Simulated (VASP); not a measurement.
These are PBE GGA, VASP's PBE PAW potentials (set 64) (plane waves; VASP) values and carry that method's errors.

A VASP calculation is set up with these files.

INCAR:
```
! general
SYSTEM  = Pd16
PREC    = Normal
ENCUT   = 400
LREAL   = .FALSE.   ! projection in real space or not
LASPH   = .TRUE.   ! aspherical one-centre terms

! electronic loop
EDIFF   = 1E-5   ! SCF stop (eV)
NELM    = 100   ! most electronic steps
NELMIN  = 4
ALGO    = Normal
LMAXMIX = 4   ! l cut-off of mixed one-centre charges

! smearing
ISMEAR  = 1   ! Methfessel-Paxton
SIGMA   = 0.1   ! width (eV)

! functional
GGA     = PE   ! PBE

! ions
IBRION  = 2
NSW     = 50   ! most ionic steps
ISIF    = 2
EDIFFG  = -0.03

! output
LWAVE   = .TRUE.
LCHARG  = .FALSE.

! other
LDIPOL  = .TRUE.
IDIPOL  = 3
DIPOL   = 0.5 0.5 0.5
```

**KPOINTS**
```
Automatic mesh
0
Gamma
6 6 1
0 0 0
```

File POSCAR:
```
Pd16
1
    5.5764177466     0.0000000000     0.0000000000
    2.7882083665     4.8293196743     0.0000000000
    0.0000000000     0.0000000000    21.0208759401
Pd
16
Direct
  0.0000000000   0.0000000000   0.3375500000
  0.5000000000   0.0000000000   0.3375500000
  0.0000000000   0.5000000000   0.3375500000
  0.5000000000   0.5000000000   0.3375500000
  0.1666670000   0.1666670000   0.4458500000
  0.6666670000   0.1666670000   0.4458500000
  0.1666670000   0.6666670000   0.4458500000
  0.6666670000   0.6666670000   0.4458500000
 -0.1666670000   0.3333330000   0.5541500000
  0.3333330000   0.3333330000   0.5541500000
 -0.1666670000   0.8333330000   0.5541500000
  0.3333330000   0.8333330000   0.5541500000
  0.0000000000   0.0000000000   0.6624500000
  0.5000000000   0.0000000000   0.6624500000
  0.0000000000   0.5000000000   0.6624500000
  0.5000000000   0.5000000000   0.6624500000
```

POTCAR, in this order: Pd (PBE.64 set). Program: vasp_std.

The run wrote:

File OUTCAR:
```
 ion  position               nearest neighbor table
   1  0.000  0.000  0.338-   7 2.79   6 2.79   3 2.79   3 2.79   2 2.79   2 2.79   5 2.79   4 2.79
                             4 2.79
   2  0.500  0.000  0.338-   8 2.79   5 2.79   4 2.79   4 2.79   1 2.79   1 2.79   6 2.79   3 2.79
                             3 2.79
   3  0.000  0.500  0.338-   5 2.79   8 2.79   1 2.79   1 2.79   4 2.79   4 2.79   7 2.79   2 2.79
                             2 2.79
   4  0.500  0.500  0.338-   6 2.79   7 2.79   2 2.79   2 2.79   3 2.79   3 2.79   8 2.79   1 2.79
                             1 2.79
   5  0.167  0.167  0.446-  10 2.79   3 2.79   2 2.79   7 2.79   7 2.79   6 2.79   6 2.79   1 2.79
                            12 2.79   9 2.79   8 2.79   8 2.79
   6  0.667  0.167  0.446-   9 2.79   4 2.79   1 2.79   8 2.79   8 2.79   5 2.79   5 2.79   2 2.79
                            11 2.79  10 2.79   7 2.79   7 2.79
   7  0.167  0.667  0.446-  12 2.79   1 2.79   4 2.79   5 2.79   5 2.79   8 2.79   8 2.79   3 2.79
                            10 2.79  11 2.79   6 2.79   6 2.79
   8  0.667  0.667  0.446-  11 2.79   2 2.79   3 2.79   6 2.79   6 2.79   7 2.79   7 2.79   4 2.79
                             9 2.79  12 2.79   5 2.79   5 2.79
   9  0.833  0.333  0.554-   6 2.79  13 2.79  16 2.79  11 2.79  11 2.79  10 2.79  10 2.79  15 2.79
                             8 2.79   5 2.79  12 2.79  12 2.79
  10  0.333  0.333  0.554-   5 2.79  14 2.79  15 2.79  12 2.79  12 2.79   9 2.79   9 2.79  16 2.79
                             7 2.79   6 2.79  11 2.79  11 2.79
  11  0.833  0.833  0.554-   8 2.79  15 2.79  14 2.79   9 2.79   9 2.79  12 2.79  12 2.79  13 2.79
                             6 2.79   7 2.79  10 2.79  10 2.79
  12  0.333  0.833  0.554-   7 2.79  16 2.79  13 2.79  10 2.79  10 2.79  11 2.79  11 2.79  14 2.79
                             5 2.79   8 2.79   9 2.79   9 2.79
  13  0.000  0.000  0.662-   9 2.79  12 2.79  15 2.79  15 2.79  14 2.79  14 2.79  11 2.79  16 2.79
                            16 2.79
  14  0.500  0.000  0.662-  10 2.79  11 2.79  16 2.79  16 2.79  13 2.79  13 2.79  12 2.79  15 2.79
                            15 2.79
  15  0.000  0.500  0.662-  11 2.79  10 2.79  13 2.79  13 2.79  16 2.79  16 2.79   9 2.79  14 2.79
                            14 2.79
  16  0.500  0.500  0.662-  12 2.79   9 2.79  14 2.79  14 2.79  15 2.79  15 2.79  10 2.79  13 2.79
                            13 2.79
  LATTYP: Found a hexagonal cell.
 ALAT       =     5.5764177042
 C/A-ratio  =     3.7696021093
 Subroutine PRICEL returns following result:
  LATTYP: Found a hexagonal cell.
 ALAT       =     2.7882088521
 C/A-ratio  =     7.5392042186
...
```

### OSZICAR
```
       N       E                     dE             d eps       ncg     rms          rms(c)
DAV:   1     0.918365963024E+03    0.91837E+03   -0.65417E+04  1352   0.120E+03
DAV:   2    -0.344283276243E+02   -0.95279E+03   -0.89042E+03  1536   0.284E+02
DAV:   3    -0.813984857657E+02   -0.46970E+02   -0.41663E+02  1544   0.577E+01
DAV:   4    -0.828739734319E+02   -0.14755E+01   -0.14466E+01  1616   0.105E+01
DAV:   5    -0.829217145417E+02   -0.47741E-01   -0.47713E-01  1680   0.186E+00    0.245E+01
DAV:   6    -0.792228670460E+02    0.36988E+01   -0.12579E+01  1424   0.137E+01    0.121E+01
DAV:   7    -0.790298125369E+02    0.19305E+00   -0.70675E-01  1440   0.282E+00    0.490E+00
DAV:   8    -0.810136212204E+02   -0.19838E+01   -0.35000E+00  1552   0.159E+01    0.139E+01
DAV:   9    -0.789375693964E+02    0.20761E+01   -0.15320E+00  1520   0.110E+01    0.226E+00
DAV:  10    -0.789208025385E+02    0.16767E-01   -0.23430E-01  1488   0.242E+00    0.486E-01
DAV:  11    -0.789223221831E+02   -0.15196E-02   -0.12356E-02  1432   0.645E-01    0.136E-01
DAV:  12    -0.789217049260E+02    0.61726E-03   -0.11561E-03  1624   0.133E-01    0.183E-01
DAV:  13    -0.789201446942E+02    0.15602E-02   -0.14501E-03  1464   0.197E-01    0.759E-02
DAV:  14    -0.789199406603E+02    0.20403E-03   -0.18050E-04  1464   0.468E-02    0.414E-02
DAV:  15    -0.789200018727E+02   -0.61212E-04   -0.12984E-04  1400   0.350E-02    0.201E-02
DAV:  16    -0.789202879065E+02   -0.28603E-03   -0.51150E-05  1176   0.156E-02    0.160E-02
DAV:  17    -0.789204997375E+02   -0.21183E-03   -0.25031E-05  1096   0.181E-02    0.784E-03
DAV:  18    -0.789207964464E+02   -0.29671E-03   -0.48270E-05  1104   0.101E-02    0.646E-03
DAV:  19    -0.789209985516E+02   -0.20211E-03   -0.10320E-05   928   0.608E-03    0.395E-03
DAV:  20    -0.789210815181E+02   -0.82967E-04   -0.56266E-06   912   0.372E-03    0.193E-03
DAV:  21    -0.789211412710E+02   -0.59753E-04   -0.65934E-06   928   0.285E-03    0.120E-03
DAV:  22    -0.789211454949E+02   -0.42239E-05   -0.52830E-07   856   0.135E-03
   1 F= -.78921145E+02 E0= -.78920863E+02  d E =-.789211E+02
       N       E                     dE             d eps       ncg     rms          rms(c)
DAV:   1    -0.789220406301E+02   -0.89936E-03   -0.66465E-01  1344   0.225E+00    0.111E-01
DAV:   2    -0.789229482448E+02   -0.90761E-03   -0.91798E-03  1400   0.364E-01    0.124E-01
DAV:   3    -0.789230277108E+02   -0.79466E-04   -0.11748E-03  1416   0.258E-01    0.182E-01
DAV:   4    -0.789227796040E+02    0.24811E-03   -0.20771E-04  1496   0.109E-01    0.679E-02
DAV:   5    -0.789227716575E+02    0.79464E-05   -0.18144E-04  1424   0.610E-02    0.198E-02
DAV:   6    -0.789227710159E+02    0.64161E-06   -0.17448E-05   816   0.250E-02
   2 F= -.78922771E+02 E0= -.78922195E+02  d E =-.162552E-02
       N       E                     dE             d eps       ncg     rms          rms(c)
DAV:   1    -0.789226664634E+02    0.10519E-03   -0.37098E-01  1344   0.168E+00    0.877E-02
DAV:   2    -0.789231990723E+02   -0.53261E-03   -0.52758E-03  1392   0.279E-01    0.105E-01
DAV:   3    -0.789232301613E+02   -0.31089E-04   -0.77444E-04  1400   0.210E-01    0.142E-01
DAV:   4    -0.789230815643E+02    0.14860E-03   -0.12497E-04  1456   0.829E-02    0.534E-02
DAV:   5    -0.789230775936E+02    0.39706E-05   -0.98318E-05  1424   0.467E-02
   3 F= -.78923078E+02 E0= -.78922282E+02  d E =-.193210E-02
       N       E                     dE             d eps       ncg     rms          rms(c)
DAV:   1    -0.789233102401E+02   -0.22868E-03   -0.22067E-01  1344   0.129E+00    0.685E-02
DAV:   2    -0.789238424886E+02   -0.53225E-03   -0.35310E-03  1448   0.264E-01    0.174E-01
DAV:   3    -0.789236029841E+02    0.23950E-03   -0.70123E-04  1416   0.205E-01    0.612E-02
DAV:   4    -0.789235769319E+02    0.26052E-04   -0.51136E-05  1360   0.368E-02    0.306E-02
DAV:   5    -0.789235754187E+02    0.15132E-05   -0.48360E-05  1168   0.338E-02
   4 F= -.78923575E+02 E0= -.78922767E+02  d E =-.497825E-03
       N       E                     dE             d eps       ncg     rms          rms(c)
DAV:   1    -0.789221436132E+02    0.14333E-02   -0.19866E+00  1344   0.388E+00    0.206E-01
DAV:   2    -0.789271060175E+02   -0.49624E-02   -0.32002E-02  1408   0.801E-01    0.541E-01
DAV:   3    -0.789247467740E+02    0.23592E-02   -0.64308E-03  1408   0.624E-01    0.175E-01
DAV:   4    -0.789245233848E+02    0.22339E-03   -0.46409E-04  1456   0.107E-01    0.888E-02
DAV:   5    -0.789244808522E+02    0.42533E-04   -0.43474E-04  1408   0.995E-02    0.604E-02
DAV:   6    -0.789244595480E+02    0.21304E-04   -0.87165E-05  1384   0.661E-02    0.156E-02
DAV:   7    -0.789244569550E+02    0.25930E-05   -0.73693E-06   736   0.998E-03
   5 F= -.78924457E+02 E0= -.78923546E+02  d E =-.137936E-02
```

**OUTCAR**
```
------------------------ aborting loop because EDIFF is reached ----------------------------------------
  FORCE on cell =-STRESS in cart. coord.  units (eV):
  Direction    XX          YY          ZZ          XY          YZ          ZX
  --------------------------------------------------------------------------------------
  Total       -9.5910030     -9.5910040     -1.0382224      0.0000010      0.0000000      0.0000000
  in kB      -27.1445437    -27.1445465     -2.9383865      0.0000028      0.0000000      0.0000000
  external PRESSURE =     -19.0758256 kB  Pullay stress =       0.0000000 kB
  volume of cell :      566.10
      direct lattice vectors                 reciprocal lattice vectors
     5.576417747  0.000000000  0.000000000     0.179326594 -0.103534233  0.000000000
     2.788208367  4.829319674  0.000000000     0.000000000  0.207068504  0.000000000
     0.000000000  0.000000000 21.020875940     0.000000000  0.000000000  0.047571757
 POSITION                                       TOTAL-FORCE (eV/Angst)
 -----------------------------------------------------------------------------------
      0.00000      0.00000      7.10442         0.000000     -0.000000      0.011068
      2.78821      0.00000      7.10442         0.000000     -0.000000      0.011068
      1.39410      2.41466      7.10442         0.000000     -0.000000      0.011068
      4.18231      2.41466      7.10442         0.000000      0.000000      0.011068
      1.39411      0.80489      9.38140         0.000000      0.000000     -0.005744
      4.18232      0.80489      9.38140         0.000000     -0.000000     -0.005744
      2.78821      3.21955      9.38140         0.000000      0.000000     -0.005744
      5.57642      3.21955      9.38140         0.000000      0.000000     -0.005744
      5.57641      1.60977     11.63948        -0.000000     -0.000000      0.005744
      2.78821      1.60977     11.63948        -0.000000     -0.000000      0.005744
      6.97052      4.02443     11.63948        -0.000000     -0.000000      0.005744
      4.18231      4.02443     11.63948        -0.000000     -0.000000      0.005744
      0.00000      0.00000     13.91645         0.000000     -0.000000     -0.011068
      2.78821      0.00000     13.91645         0.000000      0.000000     -0.011068
      1.39410      2.41466     13.91645         0.000000      0.000000     -0.011068
      4.18231      2.41466     13.91645         0.000000     -0.000000     -0.011068
 -----------------------------------------------------------------------------------
    total drift:                                0.000000      0.000000      0.000000
  FREE ENERGIE OF THE ION-ELECTRON SYSTEM (eV)
  ---------------------------------------------------
  free  energy   TOTEN  =       -78.9244569550 eV

  energy  without entropy=      -78.9217250537  energy(sigma->0) =      -78.92354632

 reached required accuracy - stopping structural energy minimisation
```
(Selected blocks of OUTCAR.)

**CONTCAR**
```
Pd16
   1.00000000000000
     5.5764177465999998    0.0000000000000000    0.0000000000000000
     2.7882083665000001    4.8293196742999998    0.0000000000000000
     0.0000000000000000    0.0000000000000000   21.0208759401000016
  Pd
    16
Direct
     0.0000000000000000    0.0000000000000000    0.3379699316603794
     0.5000000000000000    0.0000000000000000    0.3379699316603794
     0.0000000000000000    0.5000000000000000    0.3379699316603794
     0.5000000000000000    0.5000000000000000    0.3379699316603794
     0.1666669999999968    0.1666669999999968    0.4462896333023683
     0.6666669999999968    0.1666669999999968    0.4462896333023683
     0.1666669999999968    0.6666669999999968    0.4462896333023683
     0.6666669999999968    0.6666669999999968    0.4462896333023683
     0.8333330000000032    0.3333330000000032    0.5537103666976317
     0.3333330000000032    0.3333330000000032    0.5537103666976317
     0.8333330000000032    0.8333330000000032    0.5537103666976317
     0.3333330000000032    0.8333330000000032    0.5537103666976317
     0.0000000000000000    0.0000000000000000    0.6620300683396205
     0.5000000000000000    0.0000000000000000    0.6620300683396205
     0.0000000000000000    0.5000000000000000    0.6620300683396205
     0.5000000000000000    0.5000000000000000    0.6620300683396205
```

The cell is a thin slab with vacuum, built from Pd (fcc): (111) face.
